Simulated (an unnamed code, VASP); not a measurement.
# W2C: VASP beside the unnamed code, part 2 of 2

Aim: how closely do two programs agree when they are given the same cell, functional and k mesh? The cell is taken from a series of runs on this material, whose earlier steps may have relaxed, scaled, displaced or heated it; both programs get it as it stands.

VASP 6.6.1 and the unnamed code.

So far: Starting point; VASP: zone-centre phonons, PBE.

**3. The unnamed code: zone-centre phonons, PBE**

Level of this step: the unnamed code beside VASP: Kohn-Sham DFT, plane waves, PBE (unnamed code).

The unnamed code runs on its PAW soft_1 files.

The same cell, functional, mesh and smearing now go to the unnamed code, which takes its cutoff from its data sets.

input.yaml

```yaml
crystal:
  lattice:
    - [2.8739283236, 0.0, 0.0]
    - [-1.4369641618, 2.4888949369, 0.0]
    - [0.0, 0.0, 28.6]
  atoms:
    - { symbol: C, position: [0.0, 0.0, 0.3496503497] }
    - { symbol: W, position: [0.3333333333, 0.6666666667, 0.395965656] }
    - { symbol: W, position: [0.6666666667, 0.3333333333, 0.3033350434] }
  periodic: [true, true, false]
kpoints:
  mp_grid: { grid: [18, 18, 1] }
hamiltonian:
  xc: pbe
  pseudopotentials: { kind: paw, paw: { folder: soft_1 } }
scf:
  occupations: { method: methfessel_paxton, width: 0.2 }
output:
  eigenvalues: true
phonons:
  method: dfpt
```

Started as:

```bash
> dft run input.yaml --threads 4 --pin off --max-ram 16384MiB --backend cpu --events-out ev --progress --plain --runs-dir out
```

Numbers of over 12 decimals in the logs are rounded to 6 here.

What it wrote:

```text
Warning: crystal.symmetry: narrowed to the stabiliser of the run's FFT grids — unitary ops 12 → 6. A phonons.method: dfpt run fills in the rows of the dynamical matrix that it does not solve by its symmetry operations, which is exact only for operations that map its FFT grids onto themselves: filled in by any other, the frequencies could depend on the order in which like atoms are typed, or, by more than the grids' own error, on where the crystal sits among the grids' points. Excluded: 6 operations. The run can therefore solve more perturbations, solve them on more k-points, or both, and cost more. [rest of the remark cut]
Engine: dft, aarch64-unknown-linux-gnu
Pseudopotentials: kind: paw
Pseudopotential: C, paw, valence charge 4, recommended cutoff 420 eV (normal), soft_1/C.paw
Pseudopotential: W, paw, valence charge 14, recommended cutoff 420 eV (normal), soft_1/W.paw
Functional definition: PBE
  parameter kappa = 0.804
  parameter beta = 0.066725
  exchange = pbe_x(kappa = kappa, mu = beta*pi^2/3)
  correlation = pbe_c(beta = beta)
Crystal: 3 atoms, lattice volume = 204.573 Å³
Basis set: ecut = 420 eV, 3995 PW (Γ), exchange–correlation on 40×40×384 points (8 copies of the dense FFT grid, shifted against one another)
Bands: 20, of which v1, the nominal top of the filled ones, is band 16 counted from 1 (15 counted from 0)
Symmetry: 12 space group operations
k-points: 91 of 324 (irreducible under 2 space group operations, time reversal used)
Non-local potential: C, projectors of the file, l = 0: 2, l = 1: 2, l = 2: 1
Non-local potential: W, projectors of the file, l = 0: 3, l = 1: 2, l = 2: 2, l = 3: 1
PAW form: soft (Blöchl's): semilocal exchange-correlation on the pseudo side does not see the compensation charge
PAW one-centre angular grid: C, 110 points (default); XC on 64 Gauss nodes
PAW one-centre angular grid: W, 590 points (default); XC on 64 Gauss nodes
Initial density: superposition of atomic densities (neutral atoms: chi_scale 0, normalization atom)
Initial wavefunctions: pseudopotential atomic-orbital guess
Functional: x = pbe(κ = 0.804, μ = 0.219515), c = pbe(β = 0.066725)
SCF iter   1: F=—  HF=-21022.484030 eV  |F-HF|=—  |Δ(HF+E_count)|=         —  Δρ=5.41e-2  dr2=1.36e1  ethr=3.10e-3  ⟨swp⟩=11.9  Hψ=33025  notcnv=0
automatic band count: the SCF goes on with 24 bands, as 20 were too few: they end inside the smearing window of the response
preconditioner: auto → LDOS  [metal: Δε(μ)=0.066 eV  Ē_g=9.411 eV  σ=0.200 eV  W_gap=0.27  n_scr=18 (ndim 8)  ℏωp=10.4 eV  f_vac=0.737  D(μ)=1.45/eV (n_scr^D=10)  β→1.0]
SCF iter   2: F=—  HF=-21024.757049 eV  |F-HF|=—  |Δ(HF+E_count)|=    2.27e0  S|Δr|=    0.00e0  Δρ=7.15e-2  dr2=2.68e1  ethr=3.10e-3  ⟨swp⟩=5.5  Hψ=7587  notcnv=0  defer=246
SCF iter   3: F=—  HF=-21019.947966 eV  |F-HF|=—  |Δ(HF+E_count)|=    4.81e0  S|Δr|=    0.00e0  Δρ=1.90e-2  dr2=1.29e0  ethr=3.10e-3  ⟨swp⟩=4.5  Hψ=6643  notcnv=0  defer=187
SCF iter   4: F=—  HF=-21019.719209 eV  |F-HF|=—  |Δ(HF+E_count)|=   2.29e-1  S|Δr|=    0.00e0  Δρ=2.33e-3  dr2=1.06e-2  ethr=3.10e-3  ⟨swp⟩=3.5  Hψ=4780  notcnv=0  defer=240
SCF iter   5: F=—  HF=-21019.722518 eV  |F-HF|=—  |Δ(HF+E_count)|=   3.31e-3  S|Δr|=    0.00e0  Δρ=7.91e-4  dr2=8.01e-4  ethr=3.30e-5  ⟨swp⟩=3.6  Hψ=4742  notcnv=0  defer=240
SCF iter   6: F=—  HF=-21019.722586 eV  |F-HF|=—  |Δ(HF+E_count)|=   6.74e-5  S|Δr|=    0.00e0  Δρ=2.89e-4  dr2=9.65e-5  ethr=2.50e-6  ⟨swp⟩=4.2  Hψ=4675  notcnv=0  defer=240
SCF iter   7: F=—  HF=-21019.722675 eV  |F-HF|=—  |Δ(HF+E_count)|=   8.90e-5  S|Δr|=    0.00e0  Δρ=6.13e-5  dr2=5.23e-6  ethr=3.02e-7  ⟨swp⟩=3.6  Hψ=4393  notcnv=0  defer=240
SCF iter   8: F=—  HF=-21019.722673 eV  |F-HF|=—  |Δ(HF+E_count)|=   1.27e-6  S|Δr|=    0.00e0  Δρ=1.65e-5  dr2=3.71e-7  ethr=1.64e-8  ⟨swp⟩=4.2  Hψ=4974  notcnv=0  defer=240
SCF iter   9: F=—  HF=-21019.722798 eV  |F-HF|=—  |Δ(HF+E_count)|=   1.25e-4  S|Δr|=    0.00e0  Δρ=4.98e-6  dr2=2.32e-8  ethr=1.16e-9  ⟨swp⟩=3.8  Hψ=4092  notcnv=0  defer=240
SCF iter  10: F=—  HF=-21019.722798 eV  |F-HF|=—  |Δ(HF+E_count)|=   4.82e-8  S|Δr|=    0.00e0  Δρ=6.31e-7  dr2=6.29e-10  ethr=7.25e-11  ⟨swp⟩=3.3  Hψ=4338  notcnv=0  defer=240
SCF iter  11: F=—  HF=-21019.722798 eV  |F-HF|=—  |Δ(HF+E_count)|=   2.36e-9  S|Δr|=    0.00e0  Δρ=1.20e-7  dr2=1.98e-11  ethr=1.97e-12  ⟨swp⟩=4.5  Hψ=5130  notcnv=0  defer=240
SCF iter  12: F=-21019.722798 eV  HF=-21019.722798 eV  |F-HF|=7.28e-11  |Δ(HF+E_count)|=  3.78e-10  S|Δr|=    0.00e0  Δρ=2.91e-8  dr2=2.23e-12  ethr=1.00e-12  ⟨swp⟩=25.1  Hψ=21732  notcnv=0
SCF 1 converged in 12 iterations: F = -21019.722798 eV  dr2 = 2.23e-12
  greatest PAW one-centre occupation: 0.999 electrons in one spin orbital (limit 2), on the W atom at site 2 (counted from 0), in its partial waves of l = 0
DFPT response loops at Γ: preconditioner auto → none (partly filled bands, converged f_vac=0.743); β = 0.50; Broyden in place of MSR1
SCF converged after 12 iterations
Stability not checked: this state was not tested for a lower state beside it, because cold or Methfessel-Paxton smearing, or corrected tetrahedra, fill the levels in a way that the test cannot read (fill_not_monotonic; see scf.lower_state_search)
Free energy (F): -21019.722798 eV
Harris-Foulkes:  -21019.722798 eV  (|F-HF|=7.28e-11)
Internal energy: -21019.722581 eV  (E = F + TS)
E sigma→0 (E₀):  -21019.722744 eV
Entropy (-TS):   -0.000217 eV (-0.072 meV/atom)
Fermi energy:    -5.200162 eV
--- Per-component energies (eV) ---
  E_band       = -998.099830
  E_kinetic    = 928.204320
  E_local      = -74111.823579  (includes V_loc(G=0)·N_el)
  E_nonlocal   = -26.914398
  E_hartree    = 36531.028828
  E_xc         = -580.277471
  E_vxc        = -517.827906  (∫ρ·V_xc dr)
  E_paw        = -17255.248967  (= ΣΔE_a)
  E_vpaw       = -331.796393  (= ΣTr[D̂ρ^β])
  E_aug_tail   = 0.000311  (compensation charges beyond the density's cutoff)
  E_ewald      = 33495.308376
  E_smearing   = -0.000217  (= −TS)
  E_closure    = -0.000000  (closes the sum)
  Σ components = -21019.722798   (vs F -21019.722798, Δ=0.00e0)
--- Band table (eV; the first three rows and the last of 91) ---
  k-point 0: bands = [... 12 lower, -8.9393, -6.1986, -6.1356, -5.9886, -5.9886, -3.9259, -3.9259, -3.5795, ... 4 higher]
  k-point 1: bands = [... 12 lower, -8.8540, -6.2992, -6.1574, -6.0558, -5.8841, -4.2691, -4.1057, -3.5264, ... 4 higher]
  k-point 2: bands = [... 12 lower, -8.6692, -6.6351, -6.5152, -5.9003, -5.5757, -4.5149, -4.2930, -3.5088, ... 4 higher]
  k-point 90: bands = [... 12 lower, -7.6524, -6.8451, -6.5689, -5.7834, -4.2717, -3.3481, -2.2269, -1.1216, ... 4 higher]
--- Phonons (Γ-DFPT): 6 representative perturbations + reference, on 91 of 324 k-points (Σ response iterations 32) ---
  ASR residual: 4.505e-5 → 0.000e0 eV/Å²; symmetrization residual: 1.143e-5 eV/Å²
  The last average, over the group as it would stand without the narrowing to the FFT grids, took up to 9.682e-7 eV/Å² of the zone centre's force constants
  ASR residual per site (eV/Å²): 4.50e-5 2.94e-5 2.74e-5
  Γ frequencies (cm⁻¹): 0.00 0.00 0.00 93.60 93.60 157.34 579.33 579.33 713.17
  non-analytic LO–TO correction: not included (Born effective charges unavailable; polar crystals: no LO–TO splitting at Γ)
```

The job ended after 73 s (4 threads of Arm Neoverse V2, shared host; peak memory 1.4 GiB).

Reading the cycles: dr2 is the Hartree energy of the density residual (eV), the measure of convergence; HF is the Harris–Foulkes estimate of the energy, which meets the free energy F at convergence.

**4. Side by side**

Known differences besides the potentials themselves: the unnamed code cuts the interaction across the vacuum, VASP repeats the sheet without a dipole correction; the data sets hold 32 valence electrons in the unnamed code (on its PAW soft_1 files) and 16 in VASP; the cutoff is 420 eV in the unnamed code and 600 eV in VASP. Total energies have different zeros and are not compared.

Both answers:

| quantity | unnamed code | VASP | difference |
| --- | --- | --- | --- |
| optical mode 1 to 2 (cm⁻¹) | 93.6 | 95.9 | -2.37 % |
| optical mode 3 (cm⁻¹) | 157.3 | 159.9 | -1.63 % |
| optical mode 4 to 5 (cm⁻¹) | 579.3 | 590.2 | -1.84 % |
| optical mode 6 (cm⁻¹) | 713.2 | 726.8 | -1.88 % |

Modes are paired by rising frequency, not by their patterns, so a pair may set unlike modes beside each other; they are those without the splitting of longitudinal modes. Where the cell holds vacuum, a pressure given here is an average over it and none of the material.

**5. Results**

```
r.m.s. difference of the optical zone-centre modes, each program's sorted by frequency (zone-centre phonons, PBE) : 8.6 cm⁻¹
difference in optical mode 1 to 2 (zone-centre phonons, PBE)                                                      : -2.4 %
```

The r.m.s. difference of the optical zone-centre modes, each program's sorted by frequency is 8.6 cm⁻¹ (zone-centre phonons, PBE). The data sets hold unlike numbers of valence electrons (32 in the unnamed code and 16 in VASP), so part of the differences may come from the potentials. Among the rows given in per cent, the largest difference of the zone-centre phonons, PBE pair is in optical mode 1 to 2, -2.4 %. How closely two codes agree says nothing of how well the functional describes the real material.

[Lines on the potential files, build, host, timing and source positions are cut from VASP's logs without a mark.]

[Logs are printed without paths, hosts, clocks, repeated set-up lines and the standing remarks that a program may print on its own settings, such as how far it seeks lower states.]

[Hosts, paths, dates, database ids (printed as entryN), source tags and the programs' standing remarks are cut or masked in the printed files.]

[VASP runs that did not converge can be left out without a line of their own.]
